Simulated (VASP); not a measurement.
Input:

```yaml
crystal:
  lattice:
    - [0.00000, 3.22491, 3.22491]
    - [3.22491, 0.00000, 3.22491]
    - [3.22491, 3.22491, 0.00000]
  atoms:
    - { symbol: Li, position: [0.25000, 0.25000, 0.25000] }
    - { symbol: Li, position: [0.75000, 0.75000, 0.75000] }
    - { symbol: Te, position: [0.00000, 0.00000, 0.00000] }
```

Level of theory: PBEsol GGA, VASP's PBE PAW potentials (set 64) (plane waves; VASP). Settings: 520 eV cut-off, 7×7×7 Γ-centred mesh, tetrahedra with Blöchl corrections, potentials Li_sv Te.

Q: What does the run give for the energy per atom (σ→0)?

A: 
* **energy per atom (σ→0)**: -3.513 eV/atom

The compound is Li2Te in the antifluorite structure. It was relaxed first.
